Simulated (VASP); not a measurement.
Consider the following.

```
Li
1.0
    4.84948     0.00000     0.00000
   -2.42474     4.19978     0.00000
    0.00000     0.00000    24.63723
Li
10
Direct
  0.00000   0.00000   0.31920
  0.66667   0.33333   0.35937
  0.33333   0.66667   0.39955
  0.00000   0.00000   0.43973
  0.66667   0.33333   0.47991
  0.33333   0.66667   0.52009
  0.00000   0.00000   0.56027
  0.66667   0.33333   0.60045
  0.33333   0.66667   0.64063
  0.00000   0.00000   0.68080
```

Level of theory: PBE GGA, VASP's PBE PAW potentials (set 64) (plane waves; VASP 6.6.1). Settings: PREC = Normal, EDIFF = 1E-5, 450 eV cut-off, 7×7×1 Γ-centred mesh, first-order Methfessel-Paxton smearing of 0.10 eV, potentials Li_sv.

At this cut-off the stress carries a Pulay error, which pulls relaxed volumes low.

The ions are relaxed. Predict the relaxed structure.

```
Li
1.0
    4.84948     0.00000     0.00000
   -2.42474     4.19978     0.00000
    0.00000     0.00000    24.63723
Li
10
Direct
  0.00000   0.00000   0.31482
  0.66667   0.33333   0.36964
  0.33333   0.66667   0.38934
  0.00000   0.00000   0.43561
  0.66667   0.33333   0.48834
  0.33333   0.66667   0.51166
  0.00000   0.00000   0.56439
  0.66667   0.33333   0.61066
  0.33333   0.66667   0.63036
  0.00000   0.00000   0.68518
```

How much energy does the relaxation gain?

The energy (σ→0) changes by -9.2 meV/atom, in 11 ionic steps.

| step | E(σ→0) (eV) | max force (eV/Å) | pressure (GPa) | volume (Å³) |
|---|---|---|---|---|
| 1 | -17.6149 | 0.164 | -0.65 | 501.78 |
| 2 | -17.6204 | 0.154 | -0.65 | 501.78 |
| 3 | -17.6353 | 0.129 | -0.65 | 501.78 |
| 4 | -17.6581 | 0.083 | -0.64 | 501.78 |
| 5 | -17.6734 | 0.170 | -0.63 | 501.78 |
| 6 | -17.6738 | 0.149 | -0.61 | 501.78 |
| 7 | -17.6840 | 0.114 | -0.63 | 501.78 |
| 8 | -17.7035 | 0.037 | -0.64 | 501.78 |
| 9 | -17.7053 | 0.039 | -0.65 | 501.78 |
| 10 | -17.7053 | 0.043 | -0.65 | 501.78 |
| 11 | -17.7072 | 0.016 | -0.65 | 501.78 |

The cell is a thin slab with vacuum, built from Li (bcc): (111) face.
